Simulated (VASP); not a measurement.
Calculation: rev-vdW-DF2, VASP's PBE PAW potentials (set 64) (plane waves; VASP).

VASP ran on this input.

POSCAR:
```
HgS
1
    0.0000000000     2.9169212769     2.9169212769
    2.9169212769     0.0000000000     2.9169212769
    2.9169212769     2.9169212769     0.0000000000
Hg S
1 1
Direct
  0.0000000000   0.0000000000   0.0000000000
  0.2500000000   0.2500000000   0.2500000000
```

**KPOINTS**
```
Regular mesh
0
Gamma
  11 11 11
0 0 0
```

INCAR:
```
AGGAC  =  0.0
ALGO  =  Normal
EDIFF  =  1E-7
ENCUT  =  520
GGA  =  MK
ISIF  =  2
ISMEAR  =  1
LASPH  =  .True.
LCHARG  =  .False.
LMAXMIX  =  6
LREAL  =  .False.
LUSE_VDW  =  .True.
LWAVE  =  .False.
NELM  =  100
PARAM1  =  0.1234568
PARAM2  =  0.7114
PREC  =  Accurate
SIGMA  =  0.1
SYSTEM  =  HgS
ZAB_VDW  =  -1.8867
```

POTCAR, in this order: Hg S (PBE.64 set). Program: vasp_std.

What VASP printed:

### OSZICAR
```
       N       E                     dE             d eps       ncg     rms          rms(c)
DAV:   1     0.123511623743E+03    0.12351E+03   -0.89038E+03  1456   0.126E+03
DAV:   2     0.400265137937E+01   -0.11951E+03   -0.11317E+03  1641   0.294E+02
DAV:   3    -0.119575490870E+01   -0.51984E+01   -0.51764E+01  1761   0.627E+01
DAV:   4    -0.123572235356E+01   -0.39967E-01   -0.39958E-01  1651   0.577E+00
DAV:   5    -0.123628350241E+01   -0.56115E-03   -0.56114E-03  1736   0.679E-01    0.111E+01
DAV:   6    -0.804667314120E+00    0.43162E+00   -0.92756E-01  2184   0.152E+01    0.827E+00
DAV:   7    -0.797836331245E+00    0.68310E-02   -0.18604E-01  1506   0.364E+00    0.371E+00
DAV:   8    -0.795261500695E+00    0.25748E-02   -0.22226E-02  1596   0.225E+00    0.310E-01
DAV:   9    -0.794832903608E+00    0.42860E-03   -0.31999E-03  1666   0.990E-01    0.113E-01
DAV:  10    -0.794824463977E+00    0.84396E-05   -0.24072E-04  1551   0.212E-01    0.569E-02
DAV:  11    -0.794827454629E+00   -0.29907E-05   -0.24860E-05  1656   0.445E-02    0.547E-02
DAV:  12    -0.794831956742E+00   -0.45021E-05   -0.10722E-05  1501   0.226E-02    0.227E-02
DAV:  13    -0.794832955649E+00   -0.99891E-06   -0.58426E-06  1496   0.305E-02    0.149E-02
DAV:  14    -0.794832901311E+00    0.54337E-07   -0.59910E-07  1671   0.663E-03
   1 F= -.79483290E+00 E0= -.79487963E+00  d E =0.140181E-03
```

### OUTCAR
```
------------------------ aborting loop because EDIFF is reached ----------------------------------------
  FORCE on cell =-STRESS in cart. coord.  units (eV):
  Direction    XX          YY          ZZ          XY          YZ          ZX
  --------------------------------------------------------------------------------------
  Total        1.2112025      1.2112025      1.2112025      0.0000000      0.0000000     -0.0000000
  in kB       39.0951799     39.0951799     39.0951799      0.0000000      0.0000000     -0.0000000
  external PRESSURE =      39.0951799 kB  Pullay stress =       0.0000000 kB
  volume of cell :       49.64
      direct lattice vectors                 reciprocal lattice vectors
     0.000000000  2.916921277  2.916921277    -0.171413608  0.171413608  0.171413608
     2.916921277  0.000000000  2.916921277     0.171413608 -0.171413608  0.171413608
     2.916921277  2.916921277  0.000000000     0.171413608  0.171413608 -0.171413608
  FREE ENERGIE OF THE ION-ELECTRON SYSTEM (eV)
  ---------------------------------------------------
  free  energy   TOTEN  =        -0.7948329013 eV

  energy  without entropy=       -0.7949730821  energy(sigma->0) =       -0.79487963
```
(Selected blocks of OUTCAR.)

The compound is HgS in the zinc blende structure, metacinnabar; cinnabar is the stable form. This cell is one point of a volume scan, at 0.94 of the reference volume.
